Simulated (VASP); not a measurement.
A convergence study with VASP on Mo (bcc): one setting is varied, all else stays as given below, so the limit is that of these other settings.

```yaml
crystal:
  lattice:
    - [-1.57500, 1.57500, 1.57500]
    - [1.57500, -1.57500, 1.57500]
    - [1.57500, 1.57500, -1.57500]
  atoms:
    - { symbol: Mo, position: [0.00000, 0.00000, 0.00000] }
```

All values below come from LDA (Ceperley-Alder, Perdew-Zunger), VASP's LDA PAW potentials (set 64) (plane waves; VASP). The tightest run used: 550 eV cut-off, 26×26×26 Γ-centred mesh, tetrahedra with Blöchl corrections, potentials Mo_sv.

| setting | E (eV/atom) | pressure (GPa) | irreducible k-points |
|---|---|---|---|
| 3×3×3 mesh | -11.6078 | 3.65 | 4 |
| 5×5×5 mesh | -12.1002 | -7.40 | 10 |
| 6×6×6 mesh | -12.1118 | -8.21 | 16 |
| 7×7×7 mesh | -12.0835 | -7.41 | 20 |
| 8×8×8 mesh | -12.1063 | -7.66 | 29 |
| 9×9×9 mesh | -12.1120 | -8.14 | 35 |
| 10×10×10 mesh | -12.1054 | -8.20 | 47 |
| 11×11×11 mesh | -12.1114 | -8.24 | 56 |

These are the cheaper rows. Estimate the results at 26×26×26 mesh, and how far the last row shown lies from them.

```tsv
quantity	tightest run	last row shown is off by
E (eV/atom)	-12.1164	0.0051
pressure (GPa)	-8.85	0.60
```

The compound is Mo in the bcc structure. The cell was not relaxed at this level.
